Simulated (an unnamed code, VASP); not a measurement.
## Zr2CCl2 (Zr2CCl2 MXene monolayer) in two plane-wave programs

Aim: how closely do two programs agree when they are given the same cell, functional and k mesh? Of the first pair: The structure shown is the start of the unnamed-code relaxation below; VASP solves that cell, so the two are compared at the walk's first step.

Calculated with the unnamed code; plane waves, with VASP 6.6.1 beside it; PBE with D3(BJ).

## Step 1: Set-up

The cell holds 5 atoms: 2 Cl, 2 Zr and 1 C. Its edges and angles: a = 3.289 Å, b = 3.289 Å, c = 43.233 Å, α = 90.0°, β = 90.0°, γ = 120.0°. Vacuum lies along c.

## Step 2: unnamed code: relaxation, PBE with D3(BJ)

The unnamed code runs on its default PAW (the set named soft_2) files.

The two programs are compared at the cell with which this relaxation starts, whose forces are those of its first step.

The input, input.yaml:

```yaml
crystal:
  lattice:
    - [3.289, 0.0, 0.0]
    - [-1.6445, 2.848357553, 0.0]
    - [0.0, 0.0, 43.2328385146]
  atoms:
    - { symbol: Cl, position: [0.3333333333, 0.6666666667, 0.4290719887] }
    - { symbol: Zr, position: [0.6666666667, 0.3333333333, 0.4699822677] }
    - { symbol: C, position: [0.0, 0.0, 0.5] }
    - { symbol: Zr, position: [0.3333333333, 0.6666666667, 0.5300177323] }
    - { symbol: Cl, position: [0.6666666667, 0.3333333333, 0.5709280113] }
  periodic: [true, true, false]
kpoints:
  mp_grid: { grid: [12, 12, 1] }
hamiltonian:
  xc: pbe
  dispersion: d3bj
scf:
  occupations: { method: fermi_dirac, width: 0.05 }
  convergence: { dr2_threshold: 1.0e-09 }
relax:
  f_tol: 0.004
  max_steps: 90
  cell: {}
output:
  write_potential: true
  write_density: true
  volumetric_format: npy
```

On the command line:

```console
$ dft run input.yaml --threads 2 --pin off --max-ram 3072MiB --backend cpu --events-out ev --progress --plain --runs-dir out
```

Numbers of over 12 decimals in the logs are rounded to 6 here.

The program printed:

```text
Warning: relax.cell: scf.convergence.dr2_threshold = 1e-9 eV is looser than the 1.92109318284e-10 eV advised for a relaxation that steers and ends on the stress (1e-10 eV for each atom of the cell: 5, times the square of relax.cell.stress_2d_tol = 0.05 N/m over 16.1 Å (the atoms' height at the walk's start and 5 Å past either face), 3.099e-2 GPa, over a crystal's default 0.05). What an SCF threshold leaves in a stress goes as its square root, and in the free energy as the threshold itself, and one threshold admits the most on a small cell: [figures from the program's tests cut] Set scf.convergence.dr2_threshold to 1.92109318284e-10 eV or tighter. [rest of the remark cut]
Engine: dft, aarch64-unknown-linux-gnu
Pseudopotentials: kind: paw
Pseudopotential: Cl, paw, valence charge 7, recommended cutoff 420 eV (normal), Cl.paw
Pseudopotential: Zr, paw, valence charge 12, recommended cutoff 420 eV (normal), Zr.paw
Pseudopotential: C, paw, valence charge 4, recommended cutoff 420 eV (normal), C.paw
Functional definition: PBE
  parameter kappa = 0.804
  parameter beta = 0.066725
  exchange = pbe_x(kappa = kappa, mu = beta*pi^2/3)
  correlation = pbe_c(beta = beta)
Crystal: 5 atoms, lattice volume = 405.016 Å³
Basis set: ecut = 420 eV, 8101 PW (Γ), exchange–correlation on 48×48×600 points (8 copies of the dense FFT grid, shifted against one another)
Bands: 26, of which v1, the nominal top of the filled ones, is band 21 counted from 1 (20 counted from 0)
Symmetry: 12 space group operations
Space group: P-3m1 (ITA 164), of the structure as read, at distance tolerance 7.4e-5 Å
k-points: 19 of 144
Non-local potential: Cl, projectors of the file, l = 0: 2, l = 1: 2, l = 2: 2
Non-local potential: Zr, projectors of the file, l = 0: 3, l = 1: 2, l = 2: 2, l = 3: 2
Non-local potential: C, projectors of the file, l = 0: 2, l = 1: 2, l = 2: 1
PAW form: soft (Blöchl's): semilocal exchange-correlation on the pseudo side does not see the compensation charge
PAW one-centre angular grid: Cl, 110 points (default); XC on 64 Gauss nodes
PAW one-centre angular grid: Zr, 590 points (default); XC on 64 Gauss nodes
PAW one-centre angular grid: C, 110 points (default); XC on 64 Gauss nodes
Initial density: superposition of atomic densities (neutral atoms: chi_scale 0, normalization atom), corrected by the library's trained network
Initial wavefunctions: pseudopotential atomic-orbital guess
Functional: x = pbe(κ = 0.804, μ = 0.219515), c = pbe(β = 0.066725)
SCF iter   1: F=—  HF=-10786.359208 eV  |F-HF|=—  |Δ(HF+E_count)|=         —  Δρ=2.23e-3  dr2=1.43e-1  ethr=1.77e-3  ⟨swp⟩=13.0  Hψ=3677  notcnv=0
preconditioner: auto → LDOS  [insulator: Δε(μ)=0.131 eV  Ē_g=9.122 eV  σ=0.050 eV  W_gap=0.53  n_scr=24 (ndim 8)  ℏωp=9.4 eV  f_vac=0.774  D(μ)=1.62/eV (n_scr^D=10)  ε∞_Penn≈2.1  β→1.0]
SCF iter   2: F=—  HF=-10786.343760 eV  |F-HF|=—  |Δ(HF+E_count)|=   1.54e-2  Δρ=2.08e-3  dr2=3.92e-2  ethr=3.41e-4  ⟨swp⟩=4.2  Hψ=1194  notcnv=0  defer=5
SCF iter   3: F=—  HF=-10786.335355 eV  |F-HF|=—  |Δ(HF+E_count)|=   8.40e-3  Δρ=4.87e-4  dr2=1.98e-3  ethr=9.33e-5  ⟨swp⟩=2.9  Hψ=975  notcnv=0  defer=5
SCF iter   4: F=—  HF=-10786.335045 eV  |F-HF|=—  |Δ(HF+E_count)|=   3.11e-4  Δρ=1.23e-4  dr2=9.10e-5  ethr=4.70e-6  ⟨swp⟩=3.5  Hψ=1088  notcnv=0  defer=5
SCF iter   5: F=—  HF=-10786.335052 eV  |F-HF|=—  |Δ(HF+E_count)|=   7.68e-6  Δρ=4.63e-5  dr2=7.33e-6  ethr=2.17e-7  ⟨swp⟩=3.6  Hψ=1151  notcnv=0  defer=5
SCF iter   6: F=—  HF=-10786.335055 eV  |F-HF|=—  |Δ(HF+E_count)|=   2.68e-6  Δρ=1.20e-5  dr2=4.64e-7  ethr=1.74e-8  ⟨swp⟩=2.7  Hψ=881  notcnv=0  defer=5
SCF iter   7: F=—  HF=-10786.334848 eV  |F-HF|=—  |Δ(HF+E_count)|=   2.07e-4  Δρ=3.72e-6  dr2=3.65e-8  ethr=1.11e-9  ⟨swp⟩=3.9  Hψ=1255  notcnv=0  defer=5
SCF iter   8: F=—  HF=-10786.334848 eV  |F-HF|=—  |Δ(HF+E_count)|=   1.23e-7  Δρ=8.55e-7  dr2=1.59e-9  ethr=8.69e-11  ⟨swp⟩=3.4  Hψ=1068  notcnv=0  defer=5
SCF iter   9: F=-10786.334848 eV  HF=-10786.334848 eV  |F-HF|=3.22e-9  |Δ(HF+E_count)|=   1.00e-8  Δρ=2.05e-7  dr2=1.52e-10  ethr=2.38e-12  ⟨swp⟩=12.3  Hψ=4239  notcnv=0
SCF 1 converged in 9 iterations: F = -10786.334848 eV  dr2 = 1.52e-10
  greatest PAW one-centre occupation: 0.996 electrons in one spin orbital (limit 2), on the Zr atom at site 3 (counted from 0), in its partial waves of l = 0
[...]
Initial wavefunctions: pseudopotential atomic-orbital guess (no wavefunctions were taken with the density)
iter 1 solved again at ethr=1.23e-7 eV; its pass at ethr=3.10e-3 eV (dr2=5.16e-5 eV) is discarded
SCF iter   1: F=—  HF=-10786.606145 eV  |F-HF|=—  |Δ(HF+E_count)|=         —  Δρ=8.59e-5  dr2=5.78e-6  ethr=1.23e-7  ⟨swp⟩=6.7  Hψ=5897  notcnv=0
preconditioner: auto → LDOS  [insulator: Δε(μ)=0.189 eV  Ē_g=8.975 eV  σ=0.050 eV  W_gap=0.60  n_scr=24 (ndim 8)  ℏωp=9.1 eV  f_vac=0.780  D(μ)=1.00/eV (n_scr^D=8)  ε∞_Penn≈2.0  β→1.0]
SCF iter   2: F=—  HF=-10786.606286 eV  |F-HF|=—  |Δ(HF+E_count)|=   1.42e-4  Δρ=3.73e-5  dr2=8.96e-6  ethr=1.38e-8  ⟨swp⟩=3.9  Hψ=1206  notcnv=0
SCF iter   3: F=—  HF=-10786.606283 eV  |F-HF|=—  |Δ(HF+E_count)|=   3.03e-6  Δρ=1.63e-5  dr2=2.09e-6  ethr=1.38e-8  ⟨swp⟩=2.2  Hψ=710  notcnv=0
SCF iter   4: F=—  HF=-10786.606080 eV  |F-HF|=—  |Δ(HF+E_count)|=   2.03e-4  Δρ=4.34e-6  dr2=1.31e-7  ethr=4.97e-9  ⟨swp⟩=3.0  Hψ=914  notcnv=0
SCF iter   5: F=—  HF=-10786.606080 eV  |F-HF|=—  |Δ(HF+E_count)|=   1.03e-8  Δρ=7.69e-7  dr2=4.27e-9  ethr=3.11e-10  ⟨swp⟩=3.1  Hψ=957  notcnv=0
SCF iter   6: F=-10786.606080 eV  HF=-10786.606080 eV  |F-HF|=1.91e-10  |Δ(HF+E_count)|=   3.20e-9  Δρ=1.73e-7  dr2=1.49e-10  ethr=2.38e-12  ⟨swp⟩=16.3  Hψ=4897  notcnv=0
SCF 7 converged in 6 iterations: F = -10786.606080 eV  dr2 = 1.49e-10
relax step   7: F+E_penalty+E_count = -10786.60608030 eV  Δ(F+E_penalty+E_count) = -3.900e-3 eV  max|allowed force component| = 1.110e-3 eV/Å  Δτ_max = 0.0000 Å  P = +0.056 N/m  Ω = 435.240 Å³  fix = [c, alpha, beta]  reactions: c +0.000 N/m  stress off target by 5.64e-2 N/m on what of the cell is left free  SCF on the basis re-selected at this cell (its energy is not comparable with the rows above)  (6 SCF iters)
[...]
relax step   8: F+E_penalty+E_count = -10786.60607137 eV  Δ(F+E_penalty+E_count) = +8.933e-6 eV  max|allowed force component| = 8.608e-5 eV/Å  Δτ_max = 0.0006 Å  P = +0.003 N/m  Ω = 435.463 Å³  energy of the carried Pulay correction = -1.881e-5 eV  fix = [c, alpha, beta]  reactions: c +0.000 N/m  (5 SCF iters, accepted)
[...]
relax step   9: F+E_penalty+E_count = -10786.60608850 eV  Δ(F+E_penalty+E_count) = -1.713e-5 eV  max|allowed force component| = 8.015e-5 eV/Å  Δτ_max = 0.0000 Å  P = +0.003 N/m  Ω = 435.463 Å³  fix = [c, alpha, beta]  reactions: c +0.000 N/m  stress off target by 2.75e-3 N/m on what of the cell is left free  SCF on the basis re-selected at this cell (its energy is not comparable with the rows above)  (3 SCF iters)
basis re-selected at this cell: Δ(F+E_penalty+E_count) = -1.713e-5 eV, ΔP = +0.000 N/m vs the last step (what re-selecting the basis moved, of the pressure what is left beyond the Pulay correction that the steps carried, after the strain that the cell walked since its last selection, with what the two solves' SCF thresholds leave and, on support functions, any second-order correction that the steps lacked; it is no m [...]
SCF converged after 3 iterations
Free energy (F): -10786.606088 eV
Harris-Foulkes:  -10786.606088 eV  (|F-HF|=3.27e-11)
Internal energy: -10786.597093 eV  (E = F + TS)
E sigma→0 (E₀):  -10786.601591 eV
Entropy (-TS):   -0.008996 eV (-1.799 meV/atom)
Fermi energy:    -4.295988 eV
--- Per-component energies (eV) ---
  E_band       = -880.240099
  E_kinetic    = 1082.350195
  E_local      = -136315.369732  (includes V_loc(G=0)·N_el)
  E_nonlocal   = 240.985216
  E_hartree    = 67480.902297
  E_xc         = -589.397348
  E_vxc        = -690.603000  (∫ρ·V_xc dr)
  E_paw        = -7324.609874  (= ΣΔE_a)
  E_vpaw       = -159.405790  (= ΣTr[D̂ρ^β])
  E_aug_tail   = 0.000236  (compensation charges beyond the density's cutoff)
  E_ewald      = 64639.976721
  E_disp       = -1.434804  (pairwise vdW)
  E_smearing   = -0.008996  (= −TS)
  E_closure    = 0.000000  (closes the sum)
  Σ components = -10786.606088   (vs F -10786.606088, Δ=0.00e0)
--- Forces (eV/Å), atoms counted from 1 ---
  atom   1  Cl     0.00000000     0.00000000     0.00008015
  atom   2  Zr     0.00000000    -0.00000000    -0.00000795
  atom   3  C      0.00000000     0.00000000     0.00000000
  atom   4  Zr     0.00000000     0.00000000     0.00000795
  atom   5  Cl     0.00000000    -0.00000000    -0.00008015
  max |Σ_I F_I| component: 1.85e-17 eV/Å
--- 2D stress c σ (N/m, compression-positive) ---
        0.002745       0.000000      -0.000000
        0.000000       0.002745      -0.000000
       -0.000000      -0.000000       0.000000
  P = ½ c Tr σ = 0.0027 N/m
--- Band table (eV; the first three rows and the last of 19) ---
  k-point 0: bands = [... 17 lower, -7.9462, -6.9598, -6.9598, -4.2580, -4.2580, -3.7796, -2.0631, -2.0631, ... 1 higher]
  k-point 1: bands = [... 17 lower, -7.8625, -7.2295, -7.0339, -4.4589, -4.1086, -3.7166, -2.2984, -2.0452, ... 1 higher]
  k-point 2: bands = [... 17 lower, -7.8081, -7.6159, -7.1610, -4.9698, -3.7050, -3.5277, -2.4494, -1.9468, ... 1 higher]
  k-point 18: bands = [... 17 lower, -7.9673, -7.9673, -7.2534, -3.7342, -3.3145, -3.3145, -1.6428, -1.1674, ... 1 higher]
  the weakly bound empty levels are not read free of the cell's end (no_gap_told)
--- Relaxed structure (7 steps of the walk, 7 accepted, 2 SCFs on fresh bases) ---
  F+E_penalty+E_count = -10786.60608850 eV   max|allowed force component| = 8.015e-5 eV/Å   (the final SCF, on the basis selected at the relaxed cell)
  cell:  # Å, volume = 435.4631 Å³
    - [3.410386, 0.0, 0]
    - [-1.705193, 2.953481, 0]
    - [0, 0, 43.2328385146]
  atoms:
    - { symbol: Cl, position: [0.333333, 0.666667, 0.430909] }
    - { symbol: Zr, position: [0.666667, 0.333333, 0.472327] }
    - { symbol: C, position: [0, 0, 0.5] }
    - { symbol: Zr, position: [0.333333, 0.666667, 0.527673] }
    - { symbol: Cl, position: [0.666667, 0.333333, 0.569091] }
```

The job ended after 83 s (2 threads of Arm Neoverse V1, shared host; peak memory 0.72 GiB).

In the SCF lines HF is the Harris–Foulkes energy and dr2 the Hartree energy of the density residual, in eV; the loop may stop once dr2 is under the threshold and the program's other checks hold. Hψ counts applications of the Hamiltonian.

## Step 3: VASP: single point, PBE with D3(BJ), start cell, pair 1

The same cell, functional, mesh and smearing now go to VASP, with its own data sets.

Lines of VASP's logs that name or quote its potential files are left out.

The input, INCAR:

```
SYSTEM = Zr2CCl2
PREC = Accurate
ENCUT = 520
EDIFF = 1E-06
NELM = 120
ISMEAR = -1
SIGMA = 0.05
LREAL = .FALSE.
ALGO = Normal
GGA = PE
IVDW = 12
NBANDS = 27
LASPH = .TRUE.
LORBIT = 11
LWAVE = .FALSE.
LCHARG = .FALSE.
ISIF = 2
LDIPOL = .TRUE.
IDIPOL = 3
DIPOL = 0.5 0.5 0.5
LVHAR = .TRUE.
GGA_COMPAT = .FALSE.
NELMDL = -8
KPAR = 2
```

The input, POSCAR:

```
Zr2CCl2
1.0
    3.2890000000      0.0000000000      0.0000000000
   -1.6445000000      2.8483580000      0.0000000000
    0.0000000000      0.0000000000     43.2328390000
Cl Zr C
2 2 1
Direct
    0.3333332748      0.6666665496      0.4290719839
    0.6666667252      0.3333334504      0.5709280161
    0.6666667252      0.3333334504      0.4699822512
    0.3333332748      0.6666665496      0.5300177256
    0.0000000000      0.0000000000      0.4999999884
```

The input, KPOINTS:

```
Automatic mesh
0
Gamma
12 12 1
0 0 0
```

The projector-augmented-wave data sets are Cl, Zr_sv and C (PBE family, release 64).

On the command line:

```console
$ mpirun -np 2 vasp_std
```

The program printed:

```text
[banner, memory and clock lines left out]
running    2 mpi-ranks, on    1 nodes
 distrk:  each k-point on    1 cores,    2 groups
 distr:  one band on    1 cores,    1 groups

 POSCAR found type information on POSCAR ClZrC
 POSCAR found :  3 types and       5 ions
 LDA part: xc-table for (Slater+PW92), standard interpolation
 POSCAR, INCAR and KPOINTS ok, starting setup
 FFT: planning ... GRIDC
 FFT: planning ... GRID_SOFT
 FFT: planning ... GRID
 WAVECAR not read
 entering main loop
       N       E                     dE             d eps       ncg     rms          rms(c)
DAV:   1     0.416752481950E+03    0.41675E+03   -0.18797E+04  1282   0.121E+03
DAV:   2     0.124355871503E+02   -0.40432E+03   -0.39607E+03  1392   0.304E+02
DAV:   3    -0.397154522669E+02   -0.52151E+02   -0.51835E+02  1488   0.103E+02
DAV:   4    -0.432166074224E+02   -0.35012E+01   -0.34938E+01  1640   0.242E+01
DAV:   5    -0.433101009000E+02   -0.93493E-01   -0.93457E-01  1492   0.356E+00
DAV:   6    -0.433125632527E+02   -0.24624E-02   -0.24619E-02  1540   0.637E-01
DAV:   7    -0.433126246203E+02   -0.61368E-04   -0.61365E-04  1596   0.961E-02
DAV:   8    -0.433126265487E+02   -0.19284E-05   -0.19280E-05  1548   0.174E-02    0.291E+01
DAV:   9    -0.372265808591E+02    0.60860E+01   -0.34153E+01  1176   0.280E+01    0.112E+01
DAV:  10    -0.371733991587E+02    0.53182E-01   -0.23432E+00  1369   0.799E+00    0.497E+00
DAV:  11    -0.371440706379E+02    0.29329E-01   -0.29886E-01  1353   0.265E+00    0.891E-01
DAV:  12    -0.371361858593E+02    0.78848E-02   -0.78950E-02  1276   0.103E+00    0.575E-01
DAV:  13    -0.371337063375E+02    0.24795E-02   -0.12060E-02  1393   0.667E-01    0.101E-01
DAV:  14    -0.371336885865E+02    0.17751E-04   -0.76964E-04  1596   0.168E-01    0.101E-01
[...]
DAV:  18    -0.371346987251E+02   -0.38197E-03   -0.45624E-05  1121   0.269E-02    0.122E-02
DAV:  19    -0.371348197368E+02   -0.12101E-03   -0.65208E-06  1224   0.978E-03    0.427E-03
DAV:  20    -0.371349189589E+02   -0.99222E-04   -0.23208E-06  1059   0.530E-03    0.377E-03
DAV:  21    -0.371349655115E+02   -0.46553E-04   -0.97822E-07   993   0.250E-03    0.315E-03
DAV:  22    -0.371349991214E+02   -0.33610E-04   -0.80644E-07   952   0.213E-03    0.892E-04
DAV:  23    -0.371350061746E+02   -0.70531E-05   -0.23446E-07   934   0.120E-03    0.628E-04
DAV:  24    -0.371350122941E+02   -0.61195E-05   -0.18107E-07   866   0.986E-04    0.237E-04
DAV:  25    -0.371350127848E+02   -0.49063E-06   -0.97431E-09   670   0.435E-04
   1 F= -.38650933E+02 E0= -.38644391E+02  d E =-.130826E-01
```

(Continued in part 2 of 2.)

[Lines on the potential files, build, host, timing and source positions are cut from VASP's logs without a mark.]

[Logs are printed without paths, hosts, clocks, repeated set-up lines and the standing remarks that a program may print on its own settings, such as how far it seeks lower states.]

[Hosts, paths, dates, database ids (printed as entryN), source tags and the programs' standing remarks are cut or masked in the printed files.]

[VASP runs that did not converge can be left out without a line of their own.]
